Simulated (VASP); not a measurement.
All values below come from PBE GGA, VASP's PBE PAW potentials (set 64) (plane waves; VASP).

The input files of a VASP run:

File POSCAR:
```
Rb
1
   -2.8073410000     2.8831920000     2.7872310000
    2.8073410000    -2.8831920000     2.7872310000
    2.8073410000     2.8831920000    -2.7872310000
Rb
1
Direct
  0.0000000000   0.0000000000   0.0000000000
```

INCAR:
```
ALGO=Normal
EDIFF=1E-6
ENCUT=650
GGA=PE
ISIF=2
ISMEAR=1
LASPH=.TRUE.
LCHARG=.FALSE.
LMAXMIX=4
LREAL=.FALSE.
LWAVE=.FALSE.
NELM=100
PREC=Accurate
SIGMA=0.1
SYSTEM=Rb
```

**KPOINTS**
```
Automatic
0
G
 8 8 8
```

POTCAR, in this order: Rb_sv (PBE.64 set). Program: vasp_std.

**Question.** What does the run give for the energy per atom (σ→0)?

**Answer.** 
| Quantity | Result |
|---|---|
| energy per atom (σ→0) | -89.7 kJ/mol of atoms |

File OSZICAR:
```
...
DAV:   4    -0.927621371720E+00   -0.93351E-01   -0.92780E-01  2496   0.592E+00
DAV:   5    -0.928164045157E+00   -0.54267E-03   -0.54266E-03  2232   0.391E-01    0.126E+00
DAV:   6    -0.928651214584E+00   -0.48717E-03   -0.17620E-03  2448   0.288E-01    0.760E-01
DAV:   7    -0.929543722345E+00   -0.89251E-03   -0.33931E-03  1944   0.407E-01    0.454E-02
DAV:   8    -0.929655704523E+00   -0.11198E-03   -0.13019E-04  2296   0.114E-01    0.146E-02
DAV:   9    -0.929663932753E+00   -0.82282E-05   -0.71104E-06  2520   0.240E-02    0.432E-03
DAV:  10    -0.929663522925E+00    0.40983E-06   -0.27857E-06  2144   0.110E-02
   1 F= -.92966352E+00 E0= -.92920393E+00  d E =-.137878E-02
```

The compound is Rb in the bcc structure. The cell was not relaxed at this level, and it is strained from cubic to body-centred orthorhombic. The run is one of a series of settings (ENCUT = 650 against the base run), some of them coarse on purpose.
